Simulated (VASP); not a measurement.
# Molecules with fluorine: dipole of a molecule

PBE, VASP 6.6.1. Vacuum between images (Å): 15; Starting geometry: molecule relaxed first with the same functional; k mesh: 1 × 1 × 1; ENCUT (eV): 725.

| System | SMILES |
|---|---|
| KF | [F][K] |
| SF₄ | FS(F)(F)F |
| SOF₂ | O=S(F)F |
| CHBrClF | FC(Cl)Br |
| SiI₂F₂ | F[Si](F)(I)I |

Order these by dipole moment, the largest first.

## Answer

| System | Dipole moment (D) | HOMO under the vacuum level (eV) | HOMO-LUMO gap (eV) |
|---|---|---|---|
| KF | 8.21 | 4.84 | 3.33 |
| SOF₂ | 1.59 | 8.46 | 5.71 |
| SiI₂F₂ | 1.35 | 7.01 | 4.27 |
| CHBrClF | 1.17 | 7.32 | 5.04 |
| SF₄ | 0.70 | 8.57 | 5.01 |

## Input for KF

INCAR:
```
ALGO = Normal
DIPOL = 0.5 0.5 0.5
EDIFF = 1E-6
ENCUT = 725
GGA = PE
IDIPOL = 4
ISMEAR = 0
ISYM = 0
LASPH = True
LCHARG = False
LDIPOL = True
LREAL = False
LVHAR = True
LWAVE = False
NELM = 120
PREC = Accurate
SIGMA = 0.01
```

KPOINTS:
```
Automatic mesh
0
Gamma
  1 1 1
  0 0 0
```

POSCAR:
```
KF
1.0
   16.8400000000      0.0000000000      0.0000000000
    0.0000000000     16.8400000000      0.0000000000
    0.0000000000      0.0000000000     16.8400000000
F K
1 1
Direct
    0.5014157299      0.4648242394      0.5547565617
    0.4985842701      0.5351757606      0.4452434383
```

Commands:
```
cat potpaw_PBE.64/F/POTCAR potpaw_PBE.64/K_sv/POTCAR > POTCAR
mpirun -np 4 vasp_gam > vasp.out
```

Cost: 5 timed runs behind this (inputs of 2 to 5 atoms) took 2.8 to 5 min of wall time each (median 2.9 min), on 4 MPI ranks of various AMD EPYC and Intel Xeon processors. The hosts were shared with other jobs, which can slow a run.
